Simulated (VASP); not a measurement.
# A VASP study of Ruthenium (PBE + D3(BJ)): structure first, properties next, part 2 of 4

Aim: relax Ruthenium with PBE + D3(BJ), compute its properties on that cell and hold them against experiment. The start is a cell from a database of measured crystal structures.

VASP 6.6.1; PBE with D3(BJ); plane waves and PAW (Ru_pv).

Still holding for the runs below: The k-mesh is coarse for a metal.

So far. Step 2 (Relaxing cell and atoms (PBE + D3(BJ))): It ends with forces that vanish by symmetry and a pressure of 0.01 GPa. The volume lies -1.3 % from that of the database's start, which holds the thermal and zero-point expansion of its experiment. Step 3 (Second relaxation): It ends with forces that vanish by symmetry and a pressure of 0.01 GPa. The volume moved by only 0.02 %, so the volume is settled. The relaxed cell has a = 2.694, c = 4.266 Å (conventional setting).

**4. Density, ELF and potential (PBE + D3(BJ))**

The relaxed cell gets a fresh self-consistent run, on a basis set for its own volume, to fix the density and to check the remaining stress.

INCAR

```
SYSTEM = Ru
PREC = Accurate
ENCUT = 400
EDIFF = 1E-06
NELM = 100
ISMEAR = 1
SIGMA = 0.2
LREAL = .FALSE.
ALGO = Normal
GGA = PE
IVDW = 12
NBANDS = 20
LASPH = .TRUE.
LORBIT = 11
LWAVE = .FALSE.
LCHARG = .TRUE.
ISIF = 2
LELF = .TRUE.
LVHAR = .TRUE.
```

POSCAR

```
Ru
1.0
    2.6936568683      0.0000000000      0.0000000000
   -1.3468284342      2.3327752771      0.0000000000
    0.0000000000      0.0000000000      4.2656651214
Ru
2
Direct
    0.3333333333      0.6666666667      0.2500000000
    0.6666666667      0.3333333333      0.7500000000
```

KPOINTS

```
Automatic mesh
0
Gamma
11 11 6
0 0 0
```

The projector-augmented-wave data sets are Ru_pv (PBE family, release 64).

Launch:

```console
$ mpirun -np 2 vasp_std
```

Log:

```text
[banner, memory and clock lines left out]
running    2 mpi-ranks, on    1 nodes
 distrk:  each k-point on    2 cores,    1 groups
 distr:  one band on    1 cores,    2 groups

 POSCAR found type information on POSCAR Ru
 POSCAR found :  1 types and       2 ions
 LDA part: xc-table for (Slater+PW92), standard interpolation
 POSCAR, INCAR and KPOINTS ok, starting setup
 FFT: planning ... GRIDC
 FFT: planning ... GRID_SOFT
 FFT: planning ... GRID
 WAVECAR not read
 entering main loop
       N       E                     dE             d eps       ncg     rms          rms(c)
DAV:   1     0.247174160830E+03    0.24717E+03   -0.15558E+04  2568   0.129E+03
DAV:   2    -0.147209310298E+02   -0.26190E+03   -0.25415E+03  2656   0.414E+02
DAV:   3    -0.197236005120E+02   -0.50027E+01   -0.49634E+01  2952   0.639E+01
DAV:   4    -0.197633312902E+02   -0.39731E-01   -0.39690E-01  3284   0.547E+00
DAV:   5    -0.197640508706E+02   -0.71958E-03   -0.71729E-03  2936   0.586E-01    0.183E+01
DAV:   6    -0.185246808572E+02    0.12394E+01   -0.28366E+00  2892   0.170E+01    0.511E+00
DAV:   7    -0.184423587093E+02    0.82322E-01   -0.45707E-01  2968   0.526E+00    0.111E+00
DAV:   8    -0.184359449478E+02    0.64138E-02   -0.23395E-02  2840   0.112E+00    0.377E-01
DAV:   9    -0.184352910425E+02    0.65391E-03   -0.18103E-03  2948   0.468E-01    0.371E-02
DAV:  10    -0.184352863598E+02    0.46827E-05   -0.16959E-04  2856   0.131E-01    0.326E-02
DAV:  11    -0.184352809516E+02    0.54082E-05   -0.18340E-05  2924   0.410E-02    0.134E-03
DAV:  12    -0.184352808070E+02    0.14466E-06   -0.21258E-07  1772   0.422E-03
   1 F= -.19700417E+02 E0= -.19699511E+02  d E =-.271662E-02
```

Elapsed: 12 s, on 2 MPI ranks of Intel Xeon Platinum 8488C (Sapphire Rapids), shared host; peak memory 0.25 GiB; 22 s of CPU time.

Parts of OUTCAR (step 4):

```text
  LATTYP: Found a hexagonal cell.
 ALAT       =     2.6936568683
 C/A-ratio  =     1.5835963265

 Found     64 irreducible k-points:

   NELECT =      28.0000    total number of electrons

 E-fermi :  13.0027

 k-point     1 :       0.0000    0.0000    0.0000
  band No.  band energies     occupation
    ...
     11      10.6056      2.00000
     12      11.1282      2.00000
     13      11.1282      2.00000
     14      11.6697      2.00000
     15      11.6697      2.00000
     16      14.2860     -0.00000
     17      14.2860     -0.00000
     18      14.3795     -0.00000
     19      23.4536      0.00000
     20      23.4995      0.00000

 k-point     2 :       0.0909   -0.0000    0.0000
  band No.  band energies     occupation
    ...
     12      11.0614      2.00000
     13      11.3301      2.00000
     14      11.3604      2.00000
     15      11.4831      2.00000
     16      12.6351      2.02603
     17      14.4005     -0.00000
     18      16.4821     -0.00000
     19      23.4337      0.00000
     20      23.5073      0.00000

 Edisp (eV)   -1.26514

  Total       0.00815     0.00815    -0.00126    -0.00000     0.00000    -0.00000
  in kB       0.48715     0.48715    -0.07516    -0.00000     0.00000    -0.00000
  external pressure =        0.30 kB  Pullay stress =        0.00 kB

  energy-cutoff  :      400.00
  volume of cell :       26.80
      direct lattice vectors                 reciprocal lattice vectors
     2.693656868  0.000000000  0.000000000     0.371242533  0.214336977  0.000000000
    -1.346828434  2.332775277  0.000000000     0.000000000  0.428673953  0.000000000
     0.000000000  0.000000000  4.265665121     0.000000000  0.000000000  0.234430029

 POSITION                                       TOTAL-FORCE (eV/Angst)
 -----------------------------------------------------------------------------------
     -0.00000      1.55518      1.06642         0.000000     -0.000000      0.000000
      1.34683      0.77759      3.19925        -0.000000      0.000000      0.000000
 -----------------------------------------------------------------------------------
    total drift:                               -0.000000      0.000000     -0.000000

  FREE ENERGIE OF THE ION-ELECTRON SYSTEM (eV)
  ---------------------------------------------------
  free  energy   TOTEN  =       -19.7004167828 eV

  energy  without entropy=      -19.6977001622  energy(sigma->0) =      -19.69951124

[... 7 parts as in an earlier step ...]

[... 6 further parts left out ...]
```

This step gave:

```yaml
scf_cycles: 12
pressure: 0.02997 GPa
```

Valence electrons inside each PAW sphere by angular momentum. Sphere charges, by row:

```tsv
atom	s (e)	p (e)	d (e)	tot (e)
Ru1	0.411	6.322	5.966	12.7
Ru2	0.411	6.322	5.966	12.7
```

Valence density in the ac plane at fractional y = 0.333, with atoms of Ru within 0.2 Å of it. It is the smooth field of the valence electrons, not physical close to the nuclei.

Values in e/Å³, 22 rows by 14 columns:
```
0.4 0.3 0.3 0.3 0.3 0.4 0.5 0.7 0.9 1.1 1.1 0.9 0.6 0.5
0.5 0.3 0.3 0.3 0.4 0.5 0.9 1.5 2.3 2.8 2.7 2.1 1.3 0.7
0.6 0.4 0.3 0.3 0.4 0.8 1.6 3.1 4.5 5.3 5.1 4.1 2.5 1.3
0.8 0.5 0.4 0.4 0.5 1.1 2.6 4.7 6.5 7.3 7.1 6.0 4.0 2.0
1.0 0.5 0.4 0.4 0.6 1.4 3.2 5.7 7.4 8.0 7.9 7.0 4.9 2.5
1.0 0.5 0.4 0.4 0.6 1.4 3.2 5.7 7.4 8.0 7.9 7.0 4.9 2.5
0.8 0.5 0.4 0.4 0.5 1.1 2.6 4.7 6.5 7.3 7.1 6.0 4.0 2.0
0.6 0.4 0.3 0.3 0.4 0.8 1.6 3.1 4.5 5.3 5.1 4.1 2.5 1.3
0.5 0.3 0.3 0.3 0.4 0.5 0.9 1.5 2.3 2.8 2.7 2.1 1.3 0.7
0.4 0.3 0.3 0.3 0.3 0.4 0.5 0.7 0.9 1.1 1.1 0.9 0.6 0.5
0.3 0.3 0.3 0.3 0.3 0.4 0.4 0.5 0.5 0.5 0.5 0.5 0.4 0.4
0.4 0.4 0.4 0.4 0.4 0.4 0.4 0.4 0.4 0.4 0.4 0.4 0.4 0.4
0.5 0.5 0.6 0.6 0.5 0.4 0.4 0.4 0.3 0.3 0.3 0.3 0.4 0.4
0.6 0.8 0.9 0.9 0.8 0.6 0.5 0.4 0.3 0.3 0.3 0.3 0.4 0.5
0.8 1.2 1.5 1.4 1.2 0.8 0.5 0.4 0.3 0.3 0.3 0.3 0.4 0.6
1.0 1.5 1.8 1.8 1.4 1.0 0.6 0.4 0.3 0.3 0.3 0.4 0.4 0.6
1.0 1.5 1.8 1.8 1.4 1.0 0.6 0.4 0.3 0.3 0.3 0.4 0.4 0.6
0.8 1.2 1.5 1.4 1.2 0.8 0.5 0.4 0.3 0.3 0.3 0.3 0.4 0.6
0.6 0.8 0.9 0.9 0.8 0.6 0.5 0.4 0.3 0.3 0.3 0.3 0.4 0.5
0.5 0.5 0.6 0.6 0.5 0.4 0.4 0.4 0.3 0.3 0.3 0.3 0.4 0.4
0.4 0.4 0.4 0.4 0.4 0.4 0.4 0.4 0.4 0.4 0.4 0.4 0.4 0.4
0.3 0.3 0.3 0.3 0.3 0.4 0.4 0.5 0.5 0.5 0.5 0.5 0.4 0.4
```
Columns run along a (2.7 Å), rows up along c (4.3 Å). Atoms in or near the plane, at fractional coordinates: Ru at (0.67, 0.75).

Electrostatic potential energy in the ac plane at fractional y = 0.333, with atoms of Ru within 0.2 Å of it. With pseudopotentials it is smooth inside the atoms' cores, unlike the true potential.

Values in eV, 22 rows by 14 columns:
```
 -1   0   0   0  -1  -2  -8 -16 -23 -26 -25 -21 -13  -5
 -5  -1   0   0  -1  -8 -21 -32 -40 -43 -43 -37 -28 -16
-13  -2  -1  -1  -4 -18 -33 -45 -53 -57 -56 -51 -41 -28
-20  -5  -1  -2  -9 -25 -41 -54 -62 -65 -65 -60 -50 -36
-23  -7  -2  -2 -12 -30 -46 -58 -65 -65 -65 -64 -55 -41
-23  -7  -2  -2 -12 -30 -46 -59 -65 -65 -65 -64 -55 -41
-20  -5  -1  -2  -9 -25 -41 -54 -62 -65 -65 -60 -50 -36
-13  -2  -1  -1  -4 -18 -33 -45 -53 -57 -56 -51 -41 -28
 -5  -1   0   0  -1  -8 -21 -32 -40 -43 -43 -37 -28 -16
 -1   0   0   0  -1  -2  -8 -16 -23 -26 -25 -21 -13  -5
 -1  -1   0   0  -1  -1  -2  -3  -6  -8  -8  -6  -3  -1
 -1  -2  -3  -3  -2  -1  -1  -1  -1  -1  -1  -1  -1  -1
 -5  -9 -12 -11  -8  -4  -1  -1   0   0   0   0  -1  -1
-13 -19 -22 -21 -17 -11  -4  -1   0   0   0   0  -1  -5
-20 -27 -30 -29 -25 -17  -8  -2   0   0   0  -1  -2 -10
-23 -31 -34 -34 -29 -21 -11  -3  -1   0   0  -1  -4 -13
-23 -31 -34 -34 -29 -21 -11  -3  -1   0   0  -1  -4 -13
-20 -27 -30 -29 -25 -17  -8  -2   0   0   0  -1  -2 -10
-13 -19 -22 -21 -17 -11  -4  -1   0   0   0   0  -1  -5
 -5  -9 -12 -11  -8  -4  -1  -1   0   0   0   0  -1  -1
 -1  -2  -3  -3  -2  -1  -1  -1  -1  -1  -1  -1  -1  -1
 -1  -1   0   0  -1  -1  -2  -3  -6  -8  -8  -6  -3  -1
```
Columns run along a (2.7 Å; values clipped at the 3rd and 97th percentile), rows up along c (4.3 Å). Atoms in or near the plane, at fractional coordinates: Ru at (0.67, 0.75).

ELF in the ac plane at fractional y = 0.333, with atoms of Ru within 0.2 Å of it. It is the smooth field of the valence electrons, not physical close to the nuclei.

Values, 22 rows by 14 columns:
```
0.27 0.29 0.30 0.30 0.29 0.27 0.26 0.27 0.30 0.31 0.31 0.29 0.27 0.26
0.25 0.27 0.31 0.30 0.26 0.25 0.30 0.37 0.42 0.43 0.43 0.41 0.35 0.28
0.26 0.25 0.30 0.29 0.25 0.28 0.38 0.45 0.44 0.38 0.39 0.45 0.44 0.34
0.29 0.26 0.30 0.28 0.26 0.32 0.43 0.42 0.24 0.10 0.13 0.30 0.45 0.40
0.32 0.27 0.30 0.29 0.27 0.35 0.45 0.34 0.07 0.00 0.01 0.15 0.40 0.43
0.32 0.27 0.30 0.29 0.27 0.35 0.45 0.34 0.07 0.00 0.01 0.15 0.40 0.43
0.29 0.26 0.30 0.28 0.26 0.32 0.43 0.42 0.24 0.10 0.13 0.30 0.45 0.40
0.26 0.25 0.30 0.29 0.25 0.28 0.38 0.45 0.44 0.38 0.39 0.45 0.44 0.34
0.25 0.27 0.31 0.30 0.26 0.25 0.30 0.37 0.42 0.43 0.43 0.41 0.35 0.28
0.27 0.29 0.30 0.30 0.29 0.27 0.26 0.27 0.30 0.31 0.31 0.29 0.27 0.26
0.30 0.28 0.26 0.26 0.28 0.30 0.29 0.26 0.24 0.23 0.23 0.24 0.27 0.29
0.27 0.24 0.22 0.22 0.25 0.29 0.31 0.31 0.28 0.27 0.27 0.29 0.31 0.31
0.25 0.23 0.23 0.23 0.24 0.26 0.29 0.31 0.32 0.32 0.33 0.33 0.31 0.27
0.26 0.28 0.29 0.29 0.28 0.26 0.26 0.28 0.31 0.33 0.33 0.31 0.27 0.25
0.29 0.33 0.35 0.35 0.33 0.29 0.26 0.26 0.29 0.31 0.31 0.28 0.25 0.25
0.32 0.37 0.39 0.39 0.36 0.31 0.26 0.25 0.27 0.30 0.29 0.26 0.24 0.26
0.32 0.37 0.39 0.39 0.36 0.31 0.26 0.25 0.27 0.30 0.29 0.26 0.24 0.26
0.29 0.33 0.35 0.35 0.33 0.29 0.26 0.26 0.29 0.31 0.31 0.28 0.25 0.25
0.26 0.28 0.29 0.29 0.28 0.26 0.26 0.28 0.31 0.33 0.33 0.31 0.27 0.25
0.25 0.23 0.23 0.23 0.24 0.26 0.29 0.31 0.32 0.32 0.33 0.33 0.31 0.27
0.27 0.24 0.22 0.22 0.25 0.29 0.31 0.31 0.28 0.27 0.27 0.29 0.31 0.31
0.30 0.28 0.26 0.26 0.28 0.30 0.29 0.26 0.24 0.23 0.23 0.24 0.27 0.29
```
Columns run along a (2.7 Å), rows up along c (4.3 Å). Atoms in or near the plane, at fractional coordinates: Ru at (0.67, 0.75).

In this run the pressure is 0.03 GPa, small enough to go on.

**5. Band structure (PBE + D3(BJ))**

The mesh alone shows little of the dispersion and can miss band extrema, so KPOINTS_OPT adds a path through the symmetry points after the self-consistent cycle.

INCAR

```
SYSTEM = Ru
PREC = Accurate
ENCUT = 400
EDIFF = 1E-06
NELM = 100
ISMEAR = 1
SIGMA = 0.2
LREAL = .FALSE.
ALGO = Normal
GGA = PE
IVDW = 12
NBANDS = 26
LASPH = .TRUE.
LORBIT = 11
LWAVE = .FALSE.
LCHARG = .FALSE.
KPAR = 2
```

POSCAR is that of step 4.

KPOINTS is that of step 4.

KPOINTS_OPT

```
Line mode
16
Line-mode
Reciprocal
  0.00000000   0.00000000   0.00000000 GAMMA
  0.50000000   0.00000000   0.00000000 M

  0.50000000   0.00000000   0.00000000 M
  0.33333333   0.33333333   0.00000000 K

  0.33333333   0.33333333   0.00000000 K
  0.00000000   0.00000000   0.00000000 GAMMA

  0.00000000   0.00000000   0.00000000 GAMMA
  0.00000000   0.00000000   0.50000000 A

  0.00000000   0.00000000   0.50000000 A
  0.50000000   0.00000000   0.50000000 L

  0.50000000   0.00000000   0.50000000 L
  0.33333333   0.33333333   0.50000000 H

  0.33333333   0.33333333   0.50000000 H
  0.00000000   0.00000000   0.50000000 A

  0.50000000   0.00000000   0.50000000 L
  0.50000000   0.00000000   0.00000000 M

  0.33333333   0.33333333   0.00000000 K
  0.33333333   0.33333333   0.50000000 H
```

Launch:

```console
$ mpirun -np 2 vasp_std
```

Log:

```text
[... set-up lines as in an earlier step ...]
 entering main loop
       N       E                     dE             d eps       ncg     rms          rms(c)
DAV:   1     0.257241172790E+03    0.25724E+03   -0.14590E+04  3352   0.999E+02
DAV:   2    -0.136861190661E+02   -0.27093E+03   -0.26038E+03  3536   0.344E+02
DAV:   3    -0.197335838215E+02   -0.60475E+01   -0.59907E+01  4410   0.568E+01
DAV:   4    -0.197639245737E+02   -0.30341E-01   -0.30298E-01  3578   0.420E+00
DAV:   5    -0.197640803450E+02   -0.15577E-03   -0.15577E-03  3558   0.297E-01    0.183E+01
DAV:   6    -0.185344591703E+02    0.12296E+01   -0.18800E+00  3428   0.131E+01    0.499E+00
DAV:   7    -0.184435645553E+02    0.90895E-01   -0.16481E-01  3730   0.353E+00    0.115E+00
DAV:   8    -0.184354194482E+02    0.81451E-02   -0.68998E-03  3430   0.748E-01    0.271E-01
DAV:   9    -0.184352735975E+02    0.14585E-03   -0.40249E-04  3646   0.183E-01    0.367E-02
DAV:  10    -0.184352816062E+02   -0.80087E-05   -0.10209E-05  3518   0.262E-02    0.678E-03
DAV:  11    -0.184352810905E+02    0.51575E-06   -0.61782E-07  2044   0.749E-03
   1 F= -.19700417E+02 E0= -.19699512E+02  d E =-.271592E-02
 Start KPOINTS_OPT (optional k-point list driver)
k-point batch [1-64\144]
       N       E                     dE             ncg
DAV:   1     0.487106498175E+04   -0.36251E+05     3376
DAV:   2    -0.125026679229E+05   -0.17374E+05     3588
DAV:   3    -0.128911559649E+05   -0.38849E+03     4296
DAV:   4    -0.128931658388E+05   -0.20099E+01     3520
DAV:   5    -0.128931779089E+05   -0.12070E-01     3696
DAV:   6    -0.128931780299E+05   -0.12104E-03     3340
DAV:   7    -0.128931780313E+05   -0.14051E-05     2710
DAV:   8    -0.128931780315E+05   -0.14961E-06     2518
[...]
k-point batch [129-144\144]
       N       E                     dE             ncg
DAV:   1     0.519705327619E+05   -0.18835E+05      848
DAV:   2     0.477102837519E+05   -0.42602E+04      886
DAV:   3     0.476147384844E+05   -0.95545E+02     1082
DAV:   4     0.476142248177E+05   -0.51367E+00      914
DAV:   5     0.476142219113E+05   -0.29064E-02      898
DAV:   6     0.476142218852E+05   -0.26035E-04      812
DAV:   7     0.476142218849E+05   -0.29294E-06      694
```

Elapsed: 27 s, on 2 MPI ranks; peak memory 0.33 GiB.

From OUTCAR (step 5):

```text
   k-points           NKPTS =     64   k-points in BZ     NKDIM =     64   number of bands    NBANDS=     26

   NELECT =      28.0000    total number of electrons

 E-fermi :  13.0025

 k-point     1 :       0.0000    0.0000    0.0000
  band No.  band energies     occupation
    ...
     11      10.6055      2.00000
     12      11.1281      2.00000
     13      11.1281      2.00000
     14      11.6695      2.00000
     15      11.6695      2.00000
     16      14.2858     -0.00000
     17      14.2858     -0.00000
     18      14.3795     -0.00000
     19      23.4521      0.00000
     20      23.4973      0.00000
    ...

 Edisp (eV)   -1.26514

  Total       0.01247     0.01247    -0.00021    -0.00000     0.00000     0.00000
  in kB       0.74521     0.74521    -0.01227    -0.00000     0.00000     0.00000
  external pressure =        0.49 kB  Pullay stress =        0.00 kB

  FREE ENERGIE OF THE ION-ELECTRON SYSTEM (eV)
  ---------------------------------------------------
  free  energy   TOTEN  =       -19.7004170663 eV

  energy  without entropy=      -19.6977011503  energy(sigma->0) =      -19.69951176

[... 10 parts as in an earlier step ...]

[... 7 further parts left out ...]
```

Spin-orbit coupling is off here; it would split degenerate levels.

Numbers from this step:

```
SCF cycles : 11
bands      : 26
pressure   : 0.04927 GPa
```

Electronic bands along the path, in eV, zero at the Fermi level; # counts the bands kept:

```tsv
point	#5	#6	#7	#8	#9	#10	#11	#12
Γ	-2.40	-1.87	-1.87	-1.33	-1.33	1.28	1.28	1.38
0.53 of the way	-2.38	-2.33	-1.54	-0.60	-0.35	-0.08	1.83	8.01
M	-2.04	-1.73	-1.47	1.54	1.96	2.03	4.22	6.30
0.47 of the way	-2.57	-2.23	-1.38	1.32	1.61	1.77	5.04	6.84
K	-2.81	-2.81	-1.02	1.10	1.10	1.54	7.19	7.42
0.47 of the way	-2.88	-2.24	-1.49	-0.74	0.28	1.20	1.71	9.23
Γ	-2.40	-1.87	-1.87	-1.33	-1.33	1.28	1.28	1.38
0.47 of the way	-2.67	-2.19	-2.19	-0.64	-0.64	-0.30	1.27	1.27
A	-2.73	-2.73	-2.68	-2.68	0.63	0.63	0.63	0.63
0.47 of the way	-2.41	-2.41	-1.64	-1.64	0.58	0.58	1.72	1.72
L	-1.00	-1.00	0.53	0.53	1.80	1.80	3.52	3.52
0.53 of the way	-2.23	-2.23	-0.46	-0.46	1.52	1.52	6.06	6.06
H	-2.68	-2.68	-1.14	-1.14	1.33	1.33	8.64	8.64
0.53 of the way	-3.04	-3.04	-1.40	-1.40	0.98	0.98	2.05	2.05
A	-2.73	-2.73	-2.68	-2.68	0.63	0.63	0.63	0.63
jump to L	-1.00	-1.00	0.53	0.53	1.80	1.80	3.52	3.52
0.53 of the way	-2.53	-1.40	0.68	0.99	1.70	1.92	3.21	5.64
M	-2.04	-1.73	-1.47	1.54	1.96	2.03	4.22	6.30
jump to K	-2.81	-2.81	-1.02	1.10	1.10	1.54	7.19	7.42
0.47 of the way	-2.76	-2.76	-1.16	0.38	1.23	1.23	7.83	7.83
H	-2.68	-2.68	-1.14	-1.14	1.33	1.33	8.64	8.64
```

There is no gap at this level.

(Part 2 of 4 ends here.)

[Lines on the potential files, build, host, timing and source positions are cut from VASP's logs without a mark.]

[Logs are printed without paths, hosts, clocks, repeated set-up lines and the standing remarks that a program may print on its own settings, such as how far it seeks lower states.]

[Hosts, paths, dates, database ids (printed as entryN), source tags and the programs' standing remarks are cut or masked in the printed files.]

[A measured line is paired with the nearest computed mode of its activity, which favours agreement.]

[In band tables of VASP the shares of atoms and orbitals are scaled to a sum of 1 inside the atoms' spheres.]
